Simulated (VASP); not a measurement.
# KCdF3 (Pm-3m) in VASP: notebook

One crystal, KCdF3, is run at these levels: PBE, r2SCAN; tasks: single point.

All numbers are computed with VASP 6.6.1; they aren't measurements. Logs are shortened: lines on timing, memory, paths and dates and some standing lists are left out, and cuts for length are marked.

## Step 1: The crystal as given

Symmetry: Pm-3m, No. 221, cubic system. The conventional cell has a = 4.386 Å, b = 4.386 Å, c = 4.386 Å, α = 90.00°, β = 90.00°, γ = 90.00°. K (site symmetry m-3m) has 12 F at 3.10 Å as nearest neighbours. Around Cd (site symmetry m-3m) lie 6 F at 2.19 Å. F (site symmetry 4/mmm) is surrounded by 2 Cd at 2.19 Å.

The cell was built by a generator and needn't be a form met in nature.

## Step 2: Single point, PBE

The input, INCAR:

```
PREC = Accurate
ENCUT = 520
EDIFF = 1E-7
ISMEAR = -1
SIGMA = 0.02
LREAL = False
LASPH = True
NELM = 100
ALGO = Fast
ISIF = 2
LWAVE = False
LCHARG = False
GGA = PE
NBANDS = 29
```

The input, KPOINTS:

```
Automatic mesh
0
Gamma
  6 6 6
```

The input, POSCAR:

```
KCdF3
1.0
    4.3857106313      0.0000000000      0.0000000000
    0.0000000000      4.3857106313      0.0000000000
    0.0000000000      0.0000000000      4.3857106313
K Cd F
1 1 3
Direct
    0.0000000000      0.0000000000      0.0000000000
    0.5000000000      0.5000000000      0.5000000000
    0.5000000000      0.5000000000      0.0000000000
    0.5000000000      0.0000000000      0.5000000000
    0.0000000000      0.5000000000      0.5000000000
```

Potentials or basis: VASP PAW PBE potentials, release 64 (K_sv, Cd, F).

Run with:

```bash
$ cat potpaw_PBE.64/K_sv/POTCAR potpaw_PBE.64/Cd/POTCAR potpaw_PBE.64/F/POTCAR > POTCAR
$ mpirun -np 1 vasp_std > vasp.out
```

OUTCAR:

```text
PREC = Accurate
   ENCUT = 520
   EDIFF = 1E-7
   ISMEAR = -1
   LREAL = False
   LASPH = True
   NELM = 100
   ISIF = 2
   GGA = PE

 ion  position               nearest neighbor table
   1  0.000  0.000  0.000-
   2  0.500  0.500  0.500-   3 2.19   4 2.19   5 2.19   3 2.19   4 2.19   5 2.19
   3  0.500  0.500  0.000-   2 2.19   2 2.19
   4  0.500  0.000  0.500-   2 2.19   2 2.19
   5  0.000  0.500  0.500-   2 2.19   2 2.19

  LATTYP: Found a simple cubic cell.
 ALAT       =     4.3857106313

  Lattice vectors:

 A1 = (   4.3857106313,   0.0000000000,   0.0000000000)
 A2 = (   0.0000000000,   4.3857106313,   0.0000000000)
 A3 = (   0.0000000000,   0.0000000000,   4.3857106313)

Analysis of symmetry for initial positions (statically):
=====================================================================
 Subroutine PRICEL returns:
 Original cell was already a primitive cell.

 Routine SETGRP: Setting up the symmetry group for a
 simple cubic supercell.

 Subroutine GETGRP returns: Found 48 space group operations
 (whereof 48 operations were pure point group operations)
 out of a pool of 48 trial point group operations.

The static configuration has the point symmetry O_h .

Analysis of symmetry for dynamics (positions and initial velocities):
=====================================================================
 Subroutine PRICEL returns:
 Original cell was already a primitive cell.

 Routine SETGRP: Setting up the symmetry group for a
 simple cubic supercell.

 Subroutine GETGRP returns: Found 48 space group operations
 (whereof 48 operations were pure point group operations)
 out of a pool of 48 trial point group operations.

The dynamic configuration has the point symmetry O_h .

 Subroutine INISYM returns: Found 48 space group operations
 (whereof 48 operations are pure point group operations),
 and found     1 'primitive' translations

----------------------------------------------------------------------------------------

                                     Primitive cell

  volume of cell :      84.3568

  direct lattice vectors                    reciprocal lattice vectors
     4.385710631  0.000000000  0.000000000     0.228013219  0.000000000  0.000000000
     0.000000000  4.385710631  0.000000000     0.000000000  0.228013219  0.000000000
     0.000000000  0.000000000  4.385710631     0.000000000  0.000000000  0.228013219

  length of vectors
     4.385710631  4.385710631  4.385710631     0.228013219  0.228013219  0.228013219

  position of ions in fractional coordinates (direct lattice)
     0.000000000  0.000000000  0.000000000
     0.500000000  0.500000000  0.500000000
     0.500000000  0.500000000  0.000000000
     0.500000000  0.000000000  0.500000000
     0.000000000  0.500000000  0.500000000

  ion indices of the primitive-cell ions
   primitive index   ion index
                 1           1
                 2           2
                 3           3
                 4           4
                 5           5

----------------------------------------------------------------------------------------

 KPOINTS: Automatic mesh

Automatic generation of k-mesh.
 Grid dimensions read from file:
 generate k-points for:    6    6    6

 Generating k-lattice:

  Cartesian coordinates                     Fractional coordinates (reciprocal lattice)
     0.038002203  0.000000000  0.000000000     0.166666667  0.000000000  0.000000000
     0.000000000  0.038002203  0.000000000     0.000000000  0.166666667  0.000000000
     0.000000000  0.000000000  0.038002203     0.000000000  0.000000000  0.166666667

  Length of vectors
     0.038002203  0.038002203  0.038002203

  Shift w.r.t. Gamma in fractional coordinates (k-lattice)
     0.000000000  0.000000000  0.000000000

 Subroutine IBZKPT returns following result:
 ===========================================

 Found     20 irreducible k-points:

 Following reciprocal coordinates:
            Coordinates               Weight
  0.000000  0.000000  0.000000      1.000000
  0.166667  0.000000  0.000000      6.000000
  0.333333  0.000000  0.000000      6.000000
  0.500000  0.000000  0.000000      3.000000
  0.166667  0.166667  0.000000     12.000000
  0.333333  0.166667  0.000000     24.000000
[... 12 lines left out ...]
  0.500000  0.500000  0.333333      6.000000
  0.500000  0.500000  0.500000      1.000000
   k-points           NKPTS =     20   k-points in BZ     NKDIM =     20   number of bands    NBANDS=     29
   number of dos      NEDOS =    301   number of ions     NIONS =      5
   total plane-waves  NPLWV =  46656
   dimension x,y,z NGX =    36 NGY =   36 NGZ =   36
   dimension x,y,z NGXF=    72 NGYF=   72 NGZF=   72
   ions per type =               1   1   3
   NGX,Y,Z   is equivalent  to a cutoff of  13.65, 13.65, 13.65 a.u.
   NGXF,Y,Z  is equivalent  to a cutoff of  27.29, 27.29, 27.29 a.u.
 SYSTEM =  unknown system
   PREC   = accura    normal or accurate (medium, high low for compatibility)
   ISTART =      0    job   : 0-new  1-cont  2-samecut
   ICHARG =      2    charge: 1-file 2-atom 10-const
   ISPIN  =      1    spin polarized calculation?
   LNONCOLLINEAR =      F non collinear calculations
   LSORBIT =      F    spin-orbit coupling
   LASPH  =      T    aspherical Exc in radial PAW
   ENCUT  =  520.0 eV  38.22 Ry    6.18 a.u.   8.15  8.15  8.15*2*pi/ulx,y,z
   NELM   =    100;   NELMIN=  2; NELMDL= -5     # of ELM steps
   EDIFF  = 0.1E-06   stopping-criterion for ELM
   LREAL  =      F    real-space projection
   EDIFFG = 0.1E-05   stopping-criterion for IOM
   NSW    =      0    number of steps for IOM
   IBRION =     -1    ionic relax: 0-MD 1-quasi-New 2-CG
   NFREE  =      0    steps in history (QN), initial steepest desc. (CG)
   ISIF   =      2    stress and relaxation
   ISYM   =      2    0-nonsym 1-usesym 2-fastsym
   POTIM  = 0.5000    time-step for ionic-motion
   TEBEG  =    0.0;   TEEND  =   0.0 temperature during run
   PSTRESS=    0.0 pullay stress
   NELECT =      42.0000    total number of electrons
   NUPDOWN=      -1.0000    fix difference up-down
   EMIN   =  10.00;   EMAX   =-10.00  energy-range for DOS
   EFERMI =   0.00;   METHOD = LEGACY
   ISMEAR =    -1;   SIGMA  =   0.02  broadening in eV -4-tet -1-fermi 0-gaus
   EFERMI_NEDOS =   21; number of points for ismear=-14 and -15
   IALGO  =     68    algorithm
   IMIX   =      4    mixing-type and parameters
     AMIX     =   0.40;   BMIX     =  1.00
     AMIX_MAG =   1.60;   BMIX_MAG =  1.00
  volume/ion in A,a.u.               =      16.87       113.85
  Fermi-wavevector in a.u.,A,eV,Ry     =   1.297532  2.451979 22.906610  1.683588
  Thomas-Fermi vector in A             =   2.428918
   LORBIT       =      0    0 simple, 1 ext, 2 COOP (PROOUT), +10 PAW based schemes
   GGA     = PE    functional components
   LHFCALC =     F    Hartree Fock is set to
   AEXX    =    0.0000 exact exchange contribution
   IVDW    =     0    specifies the selected vdW correction
   LEPSILON=     F    determine dielectric tensor
   LRPA    =     F    only Hartree local field effects (RPA)
 non-spin polarized calculation
 RMM-DIIS sequential band-by-band and
  energy-cutoff  :      520.00
  volume of cell :       84.36
 maximum number of plane-waves:      2301
 NGX is ok and might be reduce to    36
   NGX = 17   NGY = 17   NGZ = 17

 number of electron      41.9999950 magnetization

 Free energy of the ion-electron system (eV)
  ---------------------------------------------------
  ext. energy  EPLUGINS =         0.00000000
  ---------------------------------------------------
  free energy    TOTEN  =       -19.27556843 eV

  energy without entropy =      -19.27556843  energy(sigma->0) =      -19.27556843

 E-fermi :  -1.0030     XC(G=0):  -8.9957

 val. band max:       -1.4700230991   @ k =   0.5000   0.5000   0.5000
 cond. band min:       1.6226359439   @ k =   0.0000   0.0000   0.0000
 fundamental gap:      3.0926590430
 Fermi energy:        -1.0029663700

 k-point     1 :       0.0000    0.0000    0.0000
  band No.  band energies     occupation
      1     -29.1913      2.00000
      2     -22.4449      2.00000
      3     -22.1471      2.00000
      4     -22.1471      2.00000
      5     -12.6521      2.00000
      6     -12.6521      2.00000
[... 21 lines left out ...]
     28       8.8456      0.00000
     29      10.7603      0.00000

 k-point     2 :       0.1667    0.0000    0.0000
  band No.  band energies     occupation
      1     -29.1900      2.00000
      2     -22.4237      2.00000
      3     -22.1496      2.00000
      4     -22.1461      2.00000
      5     -12.6569      2.00000
      6     -12.6489      2.00000
[... 21 lines left out ...]
     28       8.8816      0.00000
     29      10.7438      0.00000

 k-point     3 :       0.3333    0.0000    0.0000
  band No.  band energies     occupation
      1     -29.1873      2.00000
      2     -22.3800      2.00000
      3     -22.1569      2.00000
      4     -22.1443      2.00000
      5     -12.6663      2.00000
      6     -12.6423      2.00000
[... 21 lines left out ...]
     28       8.9574      0.00000
     29      10.6284      0.00000

 k-point     4 :       0.5000    0.0000    0.0000
  band No.  band energies     occupation
      1     -29.1860      2.00000
      2     -22.3575      2.00000
      3     -22.1607      2.00000
      4     -22.1434      2.00000
      5     -12.6709      2.00000
      6     -12.6390      2.00000
[... 21 lines left out ...]
     28       9.5553      0.00000
     29       9.8721      0.00000

 k-point     5 :       0.1667    0.1667    0.0000
  band No.  band energies     occupation
      1     -29.1887      2.00000
      2     -22.4018      2.00000
      3     -22.1510      2.00000
      4     -22.1472      2.00000
      5     -12.6618      2.00000
      6     -12.6496      2.00000
[... 21 lines left out ...]
     28       8.8803      0.00000
     29      10.3425      0.00000
[... 382 lines left out ...]
     28       8.9737      0.00000
     29      10.1443      0.00000

 k-point    18 :       0.5000    0.3333    0.3333
  band No.  band energies     occupation
      1     -29.1800      2.00000
      2     -22.2091      2.00000
      3     -22.1602      2.00000
      4     -22.1542      2.00000
      5     -12.7057      2.00000
      6     -12.6991      2.00000
[... 21 lines left out ...]
     28       9.5083      0.00000
     29       9.7587      0.00000

 k-point    19 :       0.5000    0.5000    0.3333
  band No.  band energies     occupation
      1     -29.1791      2.00000
      2     -22.1803      2.00000
      3     -22.1593      2.00000
      4     -22.1593      2.00000
      5     -12.7123      2.00000
      6     -12.7123      2.00000
[... 21 lines left out ...]
     28       9.7252      0.00000
     29       9.7254      0.00000

 k-point    20 :       0.5000    0.5000    0.5000
  band No.  band energies     occupation
      1     -29.1782      2.00000
      2     -22.1576      2.00000
      3     -22.1576      2.00000
      4     -22.1576      2.00000
      5     -12.7193      2.00000
      6     -12.7193      2.00000
[... 21 lines left out ...]
     28       9.9944      0.00000
     29       9.9944      0.00000

------------------------ aborting loop because EDIFF is reached ----------------------------------------

  FORCE on cell =-STRESS in cart. coord.  units (eV):
  Direction    XX          YY          ZZ          XY          YZ          ZX
  --------------------------------------------------------------------------------------
  -------------------------------------------------------------------------------------
  Total        1.9307022      1.9307022      1.9307022     -0.0000000      0.0000000     -0.0000000
  in kB       36.6695823     36.6695823     36.6695823     -0.0000000      0.0000000     -0.0000000
  external PRESSURE =      36.6695823 kB  Pullay stress =       0.0000000 kB

 VOLUME and BASIS-vectors are now :
 -----------------------------------------------------------------------------
  energy-cutoff  :      520.00
  volume of cell :       84.36
      direct lattice vectors                 reciprocal lattice vectors
     4.385710631  0.000000000  0.000000000     0.228013219  0.000000000  0.000000000
     0.000000000  4.385710631  0.000000000     0.000000000  0.228013219  0.000000000
     0.000000000  0.000000000  4.385710631     0.000000000  0.000000000  0.228013219

 POSITION                                       TOTAL-FORCE (eV/Angst)
 -----------------------------------------------------------------------------------
      0.00000      0.00000      0.00000         0.000000      0.000000      0.000000
      2.19286      2.19286      2.19286         0.000000      0.000000      0.000000
      2.19286      2.19286      0.00000         0.000000      0.000000      0.000000
      2.19286      0.00000      2.19286         0.000000      0.000000      0.000000
      0.00000      2.19286      2.19286         0.000000      0.000000      0.000000
 -----------------------------------------------------------------------------------
    total drift:                                0.000000      0.000000      0.000000

  FREE ENERGIE OF THE ION-ELECTRON SYSTEM (eV)
  ---------------------------------------------------
  free  energy   TOTEN  =       -19.2755684288 eV

  energy  without entropy=      -19.2755684288  energy(sigma->0) =      -19.27556843
```

Run time: 32 s. Hardware: 1 thread of Intel Xeon 6975P-C (Granite Rapids), shared host; peak memory 0.22 GiB.

What came out:

| Item | Value |
| --- | --- |
| Free energy | -19.2756 eV |
| Pressure | 3.7 GPa |
| Band gap on the k mesh | 3.09 eV, indirect (least direct gap 4.84 eV) |

A k mesh can miss the band edges. Expect the measured gap to be larger: semilocal functionals such as PBE lack the derivative discontinuity.

[end of part 1 of 2]
